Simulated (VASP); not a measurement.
# AgF (strained zincblende): one r²SCAN single-point calculation in two programs

```cif
data_structure
_symmetry_space_group_name_H-M 'P 1'
_symmetry_Int_Tables_number 1
_cell_length_a 3.8199
_cell_length_b 3.8199
_cell_length_c 3.7819
_cell_angle_alpha 60.329
_cell_angle_beta 60.329
_cell_angle_gamma 59.343
_cell_volume 39.01
loop_
_atom_site_label
_atom_site_type_symbol
_atom_site_fract_x
_atom_site_fract_y
_atom_site_fract_z
_atom_site_occupancy
Ag1 Ag 0.00000 0.00000 0.00000 1
F1 F 0.25000 0.25000 0.25000 1
```

The two codes use different PAW datasets and cutoffs. VASP's cell holds 18 valence electrons and the unnamed code's 26. The unnamed code's stress includes a Pulay correction; VASP's doesn't.

Cutoffs: 520 eV in VASP, 500 eV in the unnamed code. k meshes: 8×8×8 and 8×8×8.

|  | VASP | unnamed code |
| --- | --- | --- |
| gap between bands v and c | 0.39 eV | 0.46 eV |
| least direct gap | 0.39 eV | 0.46 eV |
| pressure | -1.0 GPa | -0.9 GPa |

Band v is the last that the valence electrons fill when counted band by band, and c is the next. Levels in eV from the top of v, the unnamed code:

```json
{"point": "Γ", "v−1": "0.00", "v": "0.00", "c": "0.46", "c+1": "13.73"}
{"point": "X", "v−1": "-0.71", "v": "-0.71", "c": "6.08", "c+1": "6.81"}
{"point": "K", "v−1": "-0.78", "v": "-0.54", "c": "6.71", "c+1": "7.19"}
{"point": "L", "v−1": "-0.36", "v": "-0.35", "c": "4.98", "c+1": "5.86"}
{"point": "W", "v−1": "-1.06", "v": "-0.44", "c": "7.07", "c+1": "7.33"}
```

VASP:

```csv
point,v−1,v,c,c+1
Γ,0.00,0.00,0.39,13.64
X,-0.70,-0.70,6.01,6.74
K,-0.77,-0.53,6.64,7.12
L,-0.36,-0.35,4.91,5.80
W,-1.05,-0.44,7.00,7.27
```

Run time: the r2SCAN single point behind this (2 atoms in its input) needed 1.8 min of wall time on one MPI rank of Intel Xeon Platinum 8488C. Command: `mpirun -np 1 vasp_std`. The host was shared with other jobs, which can slow a run.
